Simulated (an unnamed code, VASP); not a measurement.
**Cross-check of Zr2CO2 (Zr2CO2 MXene monolayer) between VASP and the unnamed code**

Aim: how closely do two programs agree when they are given the same cell, functional and k mesh? Of the first pair: The structure shown is the start of the unnamed-code relaxation below; VASP solves that cell, so the two are compared at the walk's first step.

Calculated with the unnamed code; plane waves, with VASP 6.6.1 beside it; PBE.

## (1) The structure

The cell holds 5 atoms: 2 O, 2 Zr and 1 C. Its edges and angles: a = 3.289 Å, b = 3.289 Å, c = 33.706 Å, α = 90.0°, β = 90.0°, γ = 120.0°. Vacuum lies along c. The height across the vacuum is the one that the program set for its solve, not the one typed.

## (2) the unnamed code: relaxation, PBE

The unnamed code runs on its default PAW (the set named soft_2) files.

The two programs are compared at the cell with which this relaxation starts, whose forces are those of its first step.

input.yaml

```yaml
crystal:
  lattice:
    - [3.289, 0.0, 0.0]
    - [-1.6445, 2.848357553, 0.0]
    - [0.0, 0.0, 20.9529467957]
  atoms:
    - { symbol: O, position: [0.3333333333, 0.6666666667, 0.3818078707] }
    - { symbol: Zr, position: [0.6666666667, 0.3333333333, 0.4380635198] }
    - { symbol: C, position: [0.0, 0.0, 0.5] }
    - { symbol: Zr, position: [0.3333333333, 0.6666666667, 0.5619364802] }
    - { symbol: O, position: [0.6666666667, 0.3333333333, 0.6181921293] }
  periodic: [true, true, false]
kpoints:
  mp_grid: { grid: [12, 12, 1] }
hamiltonian:
  xc: pbe
scf:
  occupations: { method: fermi_dirac, width: 0.05 }
relax:
  f_tol: 0.01
  max_steps: 90
  cell: {}
```

Command:

```sh
dft run input.yaml --threads 4 --pin off --max-ram 8192MiB --backend cpu --events-out ev --progress --plain --runs-dir out
```

Numbers of over 12 decimals in the logs are rounded to 6 here.

Output:

```text
Warning: crystal.periodic: the lattice vector that does not repeat stood 0.000° off the slab's normal, 20.953 Å along it as the deck builds it. The run solves the slab on a vector along the normal, 33.706 Å long, with every atom where it was (on the deck's vector they left 16.00 Å outside them, and the widest stretch free of ions among them is 1.30 Å). A fractional position that the run reports is one of the run's ce [...]
crystal.periodic: the lattice vector that does not repeat stood 0.000° off the slab's normal, 20.953 Å along it as the deck builds it. The run solves the slab on a vector along the normal, 33.706 Å long, with every atom where it was (on the deck's vector they left 16.00 Å outside them, and the widest stretch free of ions among them is 1.30 Å). A fractional position that the run reports is one of the run's cell, which [...]
Engine: dft, x86_64-unknown-linux-gnu
Pseudopotentials: kind: paw
Pseudopotential: O, paw, valence charge 6, recommended cutoff 420 eV (normal), O.paw
Pseudopotential: Zr, paw, valence charge 12, recommended cutoff 420 eV (normal), Zr.paw
Pseudopotential: C, paw, valence charge 4, recommended cutoff 420 eV (normal), C.paw
Functional definition: PBE
  parameter kappa = 0.804
  parameter beta = 0.066725
  exchange = pbe_x(kappa = kappa, mu = beta*pi^2/3)
  correlation = pbe_c(beta = beta)
Crystal: 5 atoms, lattice volume = 315.765 Å³
Basis set: ecut = 420 eV, 6281 PW (Γ), exchange–correlation on 48×48×480 points (8 copies of the dense FFT grid, shifted against one another)
Bands: 25, of which v1, the nominal top of the filled ones, is band 20 counted from 1 (19 counted from 0)
Symmetry: 12 space group operations
Space group: P-3m1 (ITA 164), of the structure as read, at distance tolerance 6.8e-5 Å
k-points: 19 of 144
Non-local potential: O, projectors of the file, l = 0: 2, l = 1: 2, l = 2: 1
Non-local potential: Zr, projectors of the file, l = 0: 3, l = 1: 2, l = 2: 2, l = 3: 2
Non-local potential: C, projectors of the file, l = 0: 2, l = 1: 2, l = 2: 1
PAW form: soft (Blöchl's): semilocal exchange-correlation on the pseudo side does not see the compensation charge
PAW one-centre angular grid: O, 110 points (default); XC on 64 Gauss nodes
PAW one-centre angular grid: Zr, 590 points (default); XC on 64 Gauss nodes
PAW one-centre angular grid: C, 110 points (default); XC on 64 Gauss nodes
Initial density: superposition of atomic densities (neutral atoms: chi_scale 0, normalization atom), corrected by the library's trained network
Initial wavefunctions: pseudopotential atomic-orbital guess
[...]
preconditioner: auto → Resta (q_TF=auto, 1.930 Å⁻¹)  ε∞=2.2  [insulator: Δε(μ)=0.964 eV  Ē_g=9.494 eV  σ=0.050 eV  W_gap=1.00  n_scr=20 (ndim 8)  ℏωp=10.2 eV  f_vac=0.773  D(μ)=0.00/eV (n_scr^D=0)  ε∞_Penn≈2.2  vacuum switching on, ρ_ref=6.5e-3 e/Å³]
SCF iter   2: F=—  HF=-9759.645238 eV  |F-HF|=—  |Δ(HF+E_count)|=   2.92e-5  Δρ=2.40e-5  dr2=1.93e-6  ethr=4.68e-8  ⟨swp⟩=2.9  Hψ=803  notcnv=0
SCF iter   3: F=—  HF=-9759.645238 eV  |F-HF|=—  |Δ(HF+E_count)|=   3.20e-7  Δρ=2.11e-5  dr2=2.19e-6  ethr=4.82e-9  ⟨swp⟩=3.4  Hψ=1063  notcnv=0
SCF iter   4: F=-9759.645238 eV  HF=-9759.645238 eV  |F-HF|=1.00e-8  |Δ(HF+E_count)|=   3.66e-7  Δρ=3.63e-6  dr2=2.64e-8  ethr=7.04e-11  ⟨swp⟩=6.6  Hψ=2906  notcnv=0
SCF 6 converged in 4 iterations: F = -9759.645238 eV  dr2 = 2.64e-8
relax step   6: F+E_penalty+E_count = -9759.64523780 eV  Δ(F+E_penalty+E_count) = -4.566e-5 eV  max|allowed force component| = 2.508e-3 eV/Å  Δτ_max = 0.0010 Å  P = +0.021 N/m  Ω = 319.123 Å³  energy of the carried Pulay correction = -1.892e-3 eV  fix = [c, alpha, beta]  reactions: c +0.000 N/m  (4 SCF iters, dr2 threshold 2.82e-8 eV, accepted)
[...]
relax step   7: F+E_penalty+E_count = -9759.64724187 eV  Δ(F+E_penalty+E_count) = -2.004e-3 eV  max|allowed force component| = 2.152e-3 eV/Å  Δτ_max = 0.0000 Å  P = +0.071 N/m  Ω = 319.123 Å³  fix = [c, alpha, beta]  reactions: c +0.000 N/m  stress off target by 7.08e-2 N/m on what of the cell is left free  SCF on the basis re-selected at this cell (its energy is not comparable with the rows above)  (7 SCF iters)
[...]
relax step   8: F+E_penalty+E_count = -9759.64718227 eV  Δ(F+E_penalty+E_count) = +5.960e-5 eV  max|allowed force component| = 4.757e-4 eV/Å  Δτ_max = 0.0002 Å  P = +0.001 N/m  Ω = 319.240 Å³  energy of the carried Pulay correction = -6.688e-5 eV  fix = [c, alpha, beta]  reactions: c +0.000 N/m  (5 SCF iters, dr2 threshold 5.61e-9 eV, accepted)
[...]
relax step   9: F+E_penalty+E_count = -9759.64724013 eV  Δ(F+E_penalty+E_count) = -5.787e-5 eV  max|allowed force component| = 4.932e-4 eV/Å  Δτ_max = 0.0000 Å  P = +0.001 N/m  Ω = 319.240 Å³  fix = [c, alpha, beta]  reactions: c +0.000 N/m  stress off target by 1.28e-3 N/m on what of the cell is left free  SCF on the basis re-selected at this cell (its energy is not comparable with the rows above)  (5 SCF iters)
basis re-selected at this cell: Δ(F+E_penalty+E_count) = -5.787e-5 eV, ΔP = +0.001 N/m vs the last step (what re-selecting the basis moved, of the pressure what is left beyond the Pulay correction that the steps carried, after the strain that the cell walked since its last selection, with what the two solves' SCF thresholds leave and, on support functions, any second-order correction that the steps lacked; it is no m [...]
SCF converged after 5 iterations
Free energy (F): -9759.647240 eV
Harris-Foulkes:  -9759.647240 eV  (|F-HF|=4.06e-8)
Internal energy: -9759.647237 eV  (E = F + TS)
E sigma→0 (E₀):  -9759.647238 eV
Entropy (-TS):   -0.000003 eV (-0.001 meV/atom)
Fermi energy:    -4.878310 eV
--- Per-component energies (eV) ---
  E_band       = -883.172754
  E_kinetic    = 1107.370509
  E_local      = -100248.448332  (includes V_loc(G=0)·N_el)
  E_nonlocal   = 275.479649
  E_hartree    = 49425.546880
  E_xc         = -522.139363
  E_vxc        = -633.764047  (∫ρ·V_xc dr)
  E_paw        = -6320.442128  (= ΣΔE_a)
  E_vpaw       = -234.910365  (= ΣTr[D̂ρ^β])
  E_aug_tail   = 0.004949  (compensation charges beyond the density's cutoff)
  E_ewald      = 46522.980599
  E_smearing   = -0.000003  (= −TS)
  E_closure    = -0.000000  (closes the sum)
  Σ components = -9759.647240   (vs F -9759.647240, Δ=0.00e0)
--- Forces (eV/Å), atoms counted from 1 ---
  atom   1  O     -0.00000000    -0.00000000    -0.00013845
  atom   2  Zr     0.00000000    -0.00000000    -0.00049321
  atom   3  C     -0.00000000     0.00000000     0.00000000
  atom   4  Zr    -0.00000000     0.00000000     0.00049321
  atom   5  O      0.00000000     0.00000000     0.00013845
  max |Σ_I F_I| component: 4.63e-17 eV/Å
--- 2D stress c σ (N/m, compression-positive) ---
        0.001284       0.000000      -0.000000
        0.000000       0.001284       0.000000
       -0.000000       0.000000       0.000000
  P = ½ c Tr σ = 0.0013 N/m
--- Relaxed structure (7 steps of the walk, 7 accepted, 2 SCFs on fresh bases) ---
  F+E_penalty+E_count = -9759.64724013 eV   max|allowed force component| = 4.932e-4 eV/Å   (the final SCF, on the basis selected at the relaxed cell)
  cell:  # Å, volume = 319.2402 Å³
    - [3.307049, 0.0, 0]
    - [-1.653524, 2.863988, 0]
    - [0, 0, 33.705894]
  atoms:
    - { symbol: O, position: [0.333333, 0.666667, 0.242077] }
    - { symbol: Zr, position: [0.666667, 0.333333, 0.269341] }
    - { symbol: C, position: [0, 0, 0.310820] }
    - { symbol: Zr, position: [0.333333, 0.666667, 0.352300] }
    - { symbol: O, position: [0.666667, 0.333333, 0.379563] }
```

The job ended after 17 s (4 threads of Intel Xeon Platinum 8488C (Sapphire Rapids), shared host; peak memory 0.77 GiB).

The column dr2 measures how far the density is from self-consistency, as an energy; F and HF (Harris–Foulkes) agree once it is small.

## (3) VASP: single point, PBE, start cell, pair 1

The same cell, functional, mesh and smearing now go to VASP, with its own data sets.

Lines of VASP's logs that name or quote its potential files are left out.

INCAR

```
SYSTEM = Zr2CO2
PREC = Accurate
ENCUT = 520
EDIFF = 1E-06
NELM = 120
ISMEAR = -1
SIGMA = 0.05
LREAL = .FALSE.
ALGO = Normal
GGA = PE
NBANDS = 26
LASPH = .TRUE.
LORBIT = 11
LWAVE = .FALSE.
LCHARG = .FALSE.
ISIF = 2
LDIPOL = .TRUE.
IDIPOL = 3
DIPOL = 0.5 0.5 0.311
LVHAR = .TRUE.
GGA_COMPAT = .FALSE.
EFERMI = MIDGAP
NELMDL = -8
KPAR = 2
```

POSCAR

```
Zr2CO2
1.0
    3.2890000000      0.0000000000      0.0000000000
   -1.6445000000      2.8483580000      0.0000000000
    0.0000000000      0.0000000000     33.7058940000
O Zr C
2 2 1
Direct
    0.3333333333      0.6666666667      0.2373471981
    0.6666666667      0.3333333333      0.3842932189
    0.6666666667      0.3333333333      0.2723179958
    0.3333333333      0.6666666667      0.3493224212
    0.0000000000      0.0000000000      0.3108202085
```

KPOINTS

```
Automatic mesh
0
Gamma
12 12 1
0 0 0
```

Potentials, in the order of the species: O, Zr_sv and C (PBE family, release 64).

Command:

```sh
mpirun -np 2 vasp_std
```

Output:

```text
[banner, memory and clock lines left out]
running    2 mpi-ranks, on    1 nodes
 distrk:  each k-point on    1 cores,    2 groups
 distr:  one band on    1 cores,    1 groups

 POSCAR found type information on POSCAR O ZrC
 POSCAR found :  3 types and       5 ions
 LDA part: xc-table for (Slater+PW92), standard interpolation
 POSCAR, INCAR and KPOINTS ok, starting setup
 FFT: planning ... GRIDC
 FFT: planning ... GRID_SOFT
 FFT: planning ... GRID
 WAVECAR not read
 entering main loop
       N       E                     dE             d eps       ncg     rms          rms(c)
DAV:   1     0.401753867380E+03    0.40175E+03   -0.19022E+04  1196   0.123E+03
DAV:   2    -0.289139310119E+01   -0.40465E+03   -0.39679E+03  1328   0.337E+02
DAV:   3    -0.530157306100E+02   -0.50124E+02   -0.49825E+02  1442   0.110E+02
DAV:   4    -0.557876074619E+02   -0.27719E+01   -0.27671E+01  1592   0.250E+01
DAV:   5    -0.559069938848E+02   -0.11939E+00   -0.11937E+00  1448   0.344E+00
DAV:   6    -0.559086902090E+02   -0.16963E-02   -0.16962E-02  1486   0.571E-01
DAV:   7    -0.559087343812E+02   -0.44172E-04   -0.44171E-04  1472   0.801E-02
DAV:   8    -0.559087353666E+02   -0.98544E-06   -0.98538E-06  1446   0.137E-02    0.301E+01
DAV:   9    -0.470117907132E+02    0.88969E+01   -0.69619E+01  1156   0.415E+01    0.135E+01
DAV:  10    -0.466898056099E+02    0.32199E+00   -0.12752E+01  1298   0.181E+01    0.783E+00
DAV:  11    -0.464136314777E+02    0.27617E+00   -0.25797E+00  1246   0.985E+00    0.218E+00
DAV:  12    -0.463871553802E+02    0.26476E-01   -0.34065E-01  1264   0.343E+00    0.639E-01
DAV:  13    -0.463897679057E+02   -0.26125E-02   -0.60897E-02  1380   0.138E+00    0.354E-01
DAV:  14    -0.463873679114E+02    0.24000E-02   -0.97748E-03  1392   0.512E-01    0.117E-01
[...]
DAV:  18    -0.463874544687E+02   -0.15042E-03   -0.39059E-05  1212   0.355E-02    0.124E-02
DAV:  19    -0.463875932612E+02   -0.13879E-03   -0.24732E-05   922   0.216E-02    0.655E-03
DAV:  20    -0.463876994814E+02   -0.10622E-03   -0.94333E-06  1066   0.142E-02    0.374E-03
DAV:  21    -0.463877537379E+02   -0.54257E-04   -0.13412E-06   838   0.604E-03    0.192E-03
DAV:  22    -0.463878105095E+02   -0.56772E-04   -0.15554E-06   908   0.436E-03    0.974E-04
DAV:  23    -0.463878207164E+02   -0.10207E-04   -0.30442E-07   686   0.225E-03    0.369E-04
DAV:  24    -0.463878295665E+02   -0.88501E-05   -0.39759E-07   756   0.184E-03    0.315E-04
DAV:  25    -0.463878300154E+02   -0.44889E-06   -0.35208E-08   584   0.810E-04
   1 F= -.46387830E+02 E0= -.46387816E+02  d E =-.279418E-04
```

[end of part 1 of 2]

[Lines on the potential files, build, host, timing and source positions are cut from VASP's logs without a mark.]

[Logs are printed without paths, hosts, clocks, repeated set-up lines and the standing remarks that a program may print on its own settings, such as how far it seeks lower states.]

[Hosts, paths, dates, database ids (printed as entryN), source tags and the programs' standing remarks are cut or masked in the printed files.]

[VASP runs that did not converge can be left out without a line of their own.]
